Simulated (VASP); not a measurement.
# A slab model of 3 units of blue phosphorene on TaC(111)

How does 3 units of blue phosphorene on TaC(111) behave as a surface?

Method: PBE with D3(BJ); plane waves and PAW (Ta, C, P), in VASP 6.6.1.

**1. The starting structure**

The cell holds 13 atoms: 4 Ta, 3 C and 6 P. Its edges and angles: a = 3.280 Å, b = 3.280 Å, c = 38.706 Å, α = 90.0°, β = 90.0°, γ = 120.0°. Vacuum lies along c.

**2. Relaxing the slab**

All atoms relax at the fixed cell.

INCAR reads:

```
SYSTEM = Ta4P6C3
PREC = Normal
ENCUT = 400
EDIFF = 1E-05
NELM = 120
ISMEAR = -1
SIGMA = 0.1
LREAL = Auto
ALGO = Fast
GGA = PE
IVDW = 12
NBANDS = 44
LORBIT = 11
LWAVE = .FALSE.
LCHARG = .FALSE.
KPAR = 4
IBRION = 2
NSW = 40
ISIF = 2
EDIFFG = -0.03
POTIM = 0.4
MAXMIX = 40
IDIPOL = 3
LDIPOL = .TRUE.
DIPOL = 0.5 0.5 0.471
```

POSCAR reads:

```
Ta4P6C3
1.0
    3.2800000000      0.0000000000      0.0000000000
   -1.6400000000      2.8405633244      0.0000000000
    0.0000000000      0.0000000000     38.7060426893
Ta C P
4 3 6
Direct
    0.6666666700      0.3333333300      0.2325218331
    0.3333333300      0.6666666700      0.2969910320
    0.0000000000      0.0000000000      0.3614602309
    0.6666666700      0.3333333300      0.4259294297
    0.0000000000      0.0000000000      0.2647564326
    0.6666666700      0.3333333300      0.3292256314
    0.3333333300      0.6666666700      0.3936948303
    0.6666666700      0.3333333300      0.5060202834
    0.3333333300      0.6666666700      0.5380566248
    0.0000000000      0.0000000000      0.6207310544
    0.6666666700      0.3333333300      0.6527673958
    0.6666666700      0.3333333300      0.7354418254
    0.3333333300      0.6666666700      0.7674781669
```

KPOINTS reads:

```
Automatic mesh
0
Gamma
12 12 1
0 0 0
```

PAW data sets: Ta, C and P (PBE family, release 64).

The run is started by

```console
$ mpirun -np 4 vasp_std
```

Log:

```text
[banner, memory and clock lines left out]
running    4 mpi-ranks, on    1 nodes
[...]
LDA part: xc-table for (Slater+PW92), standard interpolation
 POSCAR, INCAR and KPOINTS ok, starting setup
[...]
entering main loop
       N       E                     dE             d eps       ncg     rms          rms(c)
DAV:   1     0.264812902300E+03    0.26481E+03   -0.21036E+04  1680   0.930E+02
DAV:   2    -0.835147867957E+02   -0.34833E+03   -0.33219E+03  2236   0.203E+02
DAV:   3    -0.119307925002E+03   -0.35793E+02   -0.34761E+02  2196   0.666E+01
DAV:   4    -0.121167225627E+03   -0.18593E+01   -0.18406E+01  2536   0.150E+01
[...]
RMM:  32    -0.108407020759E+03    0.75168E-04   -0.51048E-05  1342   0.168E-02    0.171E-02
RMM:  33    -0.108406923671E+03    0.97088E-04   -0.48957E-05  1285   0.145E-02    0.109E-02
RMM:  34    -0.108406921489E+03    0.21817E-05   -0.40180E-06  1023   0.711E-03
   1 F= -.11292673E+03 E0= -.11288028E+03  d E =-.112927E+03
[... from here on, the cycles between the ionic steps are left out ...]
   2 F= -.11321135E+03 E0= -.11315634E+03  d E =-.284623E+00
   4 F= -.11332919E+03 E0= -.11327026E+03  d E =-.100873E+00
   7 F= -.11356911E+03 E0= -.11351322E+03  d E =-.340792E+00
  10 F= -.11378710E+03 E0= -.11373851E+03  d E =-.217993E+00
  13 F= -.11394845E+03 E0= -.11389769E+03  d E =-.158992E+00
  16 F= -.11400722E+03 E0= -.11395680E+03  d E =-.582177E-01
  19 F= -.11406570E+03 E0= -.11401026E+03  d E =-.860936E-02
  22 F= -.11407183E+03 E0= -.11401551E+03  d E =-.304615E-02
  25 F= -.11407813E+03 E0= -.11402188E+03  d E =-.431341E-02
  28 F= -.11408444E+03 E0= -.11402769E+03  d E =-.485988E-02
  31 F= -.11408844E+03 E0= -.11403158E+03  d E =-.366470E-02
  34 F= -.11410016E+03 E0= -.11404281E+03  d E =-.485315E-02
  37 F= -.11410407E+03 E0= -.11404710E+03  d E =-.292915E-02
  39 F= -.11410734E+03 E0= -.11405081E+03  d E =-.326820E-02
  40 F= -.11410932E+03 E0= -.11405295E+03  d E =-.198189E-02
[...]
trial-energy change:   -0.001982  1 .order   -0.001956   -0.002194   -0.001717
 step:   3.0911(harm=  3.5547)  dis= 0.02288  next Energy=  -114.112388 (dE=-0.505E-02)
```

Wall time 8.7 min (4 MPI ranks of Intel Xeon 6975P-C (Granite Rapids), shared host); peak memory 1.3 GiB.

Lines that name or quote the potential files are left out of all logs, and their timing lines are given in words.

OUTCAR, selected parts (step 2):

```text
 Edisp (eV)   -4.59967

 dipolmoment           0.000000      0.000000      0.014366 electrons x Angstroem

 k-point     1 :       0.0000    0.0000    0.0000
  band No.  band energies     occupation
    ...
     29       0.9400      1.99966
     30       1.0082      1.99933
     31       1.5081      1.90594
     32       1.8612      0.74474
     33       1.8612      0.74462
     34       2.9008      0.00004
     35       2.9008      0.00004
     36       3.0949      0.00001
     37       3.5914      0.00000
     38       3.5914      0.00000
    ...

 Edisp (eV)   -4.59923

  Total     -17.32291   -17.32291    -0.76938     0.00000    -0.00000     0.00000
  in kB     -76.96166   -76.96166    -3.41819     0.00000    -0.00000     0.00000
  external pressure =      -52.45 kB  Pullay stress =        0.00 kB

 POSITION                                       TOTAL-FORCE (eV/Angst)
 -----------------------------------------------------------------------------------
      1.64000      0.94685      9.33008        -0.000000     -0.000000     -0.039681
     -0.00000      1.89371     11.68674         0.000000     -0.000000     -0.018986
     -1.64000      2.84056     14.21179        -0.000000     -0.000000      0.013254
      1.64000      0.94685     16.59211        -0.000000     -0.000000     -0.021583
      0.00000      0.00000     10.40148        -0.000000     -0.000000      0.015306
      1.64000      0.94685     12.94819         0.000000      0.000000      0.006532
     -0.00000      1.89371     15.47318         0.000000     -0.000000      0.118450
      1.64000      0.94685     19.08029         0.000000     -0.000000     -0.018224
     -0.00000      1.89371     20.31761        -0.000000      0.000000      0.055674
      0.00000      0.00000     23.54112         0.000000      0.000000     -0.057590
      1.64000      0.94685     24.77447        -0.000000     -0.000000     -0.014944
      1.64000      0.94685     28.74526         0.000000     -0.000000     -0.116469
     -0.00000      1.89371     29.97508        -0.000000     -0.000000      0.078260
 -----------------------------------------------------------------------------------
    total drift:                               -0.000041     -0.000064     -0.001616

  FREE ENERGIE OF THE ION-ELECTRON SYSTEM (eV)
  ---------------------------------------------------
  free  energy   TOTEN  =      -114.1093234615 eV

  energy  without entropy=     -113.9965819363  energy(sigma->0) =     -114.05295270

 vacuum level on the upper side and lower side of the slab         6.530         6.329

[... 19 further parts left out ...]
[key lines of the parts left out:]
E-fermi :   1.8090
```

CONTCAR:

```
Ta4P6C3
   1.00000000000000
     3.2799999999999998    0.0000000000000000    0.0000000000000000
    -1.6399999999999999    2.8405633244000001    0.0000000000000000
     0.0000000000000000    0.0000000000000000   38.7060426892999985
  Ta              C               P
     4     3     6
Direct
     0.6666666699999979    0.3333333300000021    0.2410497767446318
     0.3333333300000021    0.6666666699999979    0.3019358919523198
     0.0000000000000000    1.0000000000000000    0.3671725037528936
     0.6666666699999979    0.3333333300000021    0.4286697994116218
     0.0000000000000000    0.0000000000000000    0.2687302058067780
     0.6666666699999979    0.3333333300000021    0.3345261905042702
     0.3333333300000021    0.6666666699999979    0.3997612979445728
     0.6666666699999979    0.3333333300000021    0.4929537655789378
     0.3333333300000021    0.6666666699999979    0.5249209310562079
     0.0000000000000000    0.0000000000000000    0.6082027468026958
     0.6666666699999979    0.3333333300000021    0.6400671273606462
     0.6666666699999979    0.3333333300000021    0.7426555153836801
     0.3333333300000021    0.6666666699999979    0.7744290184007401
```

Relaxation path (22 of 40):

```csv
step,energy less that of the first step (eV),largest force (eV/Å)
1,0.0000,1.9488
3,-0.3016,0.8741
5,-0.6015,0.9677
7,-0.6424,1.2653
8,-0.7155,1.1796
10,-0.8604,1.3973
12,-0.9395,0.8880
14,-1.0223,0.4542
16,-1.0805,0.5412
18,-1.1304,0.2695
20,-1.1420,0.1659
21,-1.1421,0.1373
23,-1.1471,0.1663
25,-1.1514,0.1014
27,-1.1554,0.1559
29,-1.1557,0.3622
31,-1.1617,0.1628
33,-1.1686,0.1820
34,-1.1734,0.1085
36,-1.1771,0.1522
38,-1.1800,0.0968
40,-1.1826,0.1184
```

The atoms that moved most (Å):

```csv
atom,dx,dy,dz,length
P9,0.000,0.000,-0.508,0.508
P8,0.000,0.000,-0.506,0.506
P11,0.000,0.000,-0.492,0.492
P10,0.000,0.000,-0.485,0.485
Ta1,0.000,0.000,0.330,0.330
P12,0.000,0.000,0.279,0.279
P13,0.000,0.000,0.269,0.269
C7,0.000,0.000,0.235,0.235
```

The relaxed structure:

```xyz
13
Lattice="3.2800 0.0000 0.0000 -1.6400 2.8406 0.0000 0.0000 0.0000 38.7060" Properties=species:S:1:pos:R:3
Ta    1.6400    0.9469    9.3301
Ta    0.0000    1.8937   11.6867
Ta    0.0000    0.0000   14.2118
Ta    1.6400    0.9469   16.5921
C     0.0000    0.0000   10.4015
C     1.6400    0.9469   12.9482
C     0.0000    1.8937   15.4732
P     1.6400    0.9469   19.0803
P     0.0000    1.8937   20.3176
P     0.0000    0.0000   23.5411
P     1.6400    0.9469   24.7745
P     1.6400    0.9469   28.7453
P     0.0000    1.8937   29.9751
```

The run used up its steps with a largest force of 0.12 eV/Å at its last finished step, so it is continued.

[end of part 1 of 4]

[Lines on the potential files, build, host, timing and source positions are cut from VASP's logs without a mark.]

[Logs are printed without paths, hosts, clocks, repeated set-up lines and the standing remarks that a program may print on its own settings, such as how far it seeks lower states.]

[Hosts, paths, dates, database ids (printed as entryN), source tags and the programs' standing remarks are cut or masked in the printed files.]

[In band tables of VASP the shares of atoms and orbitals are scaled to a sum of 1 inside the atoms' spheres.]

[Runs that stopped without an error message from VASP are left out.]
